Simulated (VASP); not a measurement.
Input:

```
CELL_PARAMETERS angstrom
      1.77011    -3.06592     0.00000
      1.77011     3.06592     0.00000
      0.00000     0.00000     6.55909
ATOMIC_POSITIONS crystal
  Ti 0.00706 0.00706 0.00000
  Se 0.33333 0.66667 0.23619
  Se 0.66667 0.33333 0.76381
```

Computed with PBE GGA, VASP's PBE PAW potentials (set 64) (plane waves; VASP 6.6.1). Numerical set-up: 480 eV cut-off, 10×10×4 Γ-centred mesh, first-order Methfessel-Paxton smearing of 0.10 eV, potentials Ti_sv Se.

Without a dispersion term in the relaxation, distances and binding between the weakly bound layers, chains or molecules are unreliable, and so is what depends on them.

Give the force on each atom (eV/Å).

| atom | Fx | Fy | Fz |
|---|---|---|---|
| Ti1 | -0.064 | 0.000 | 0.000 |
| Se2 | 0.032 | 0.001 | -0.018 |
| Se3 | 0.032 | -0.001 | 0.018 |

Give the stress tensor in GPa (positive for a compressed cell).

```
0.17  0.00  0.00
0.00  0.17  0.01
0.00  0.01  0.00
```
The pressure is its mean diagonal, 0.12 GPa.

The compound is TiSe2 in the 1T layered structure. This cell was strained or had an atom moved on purpose.
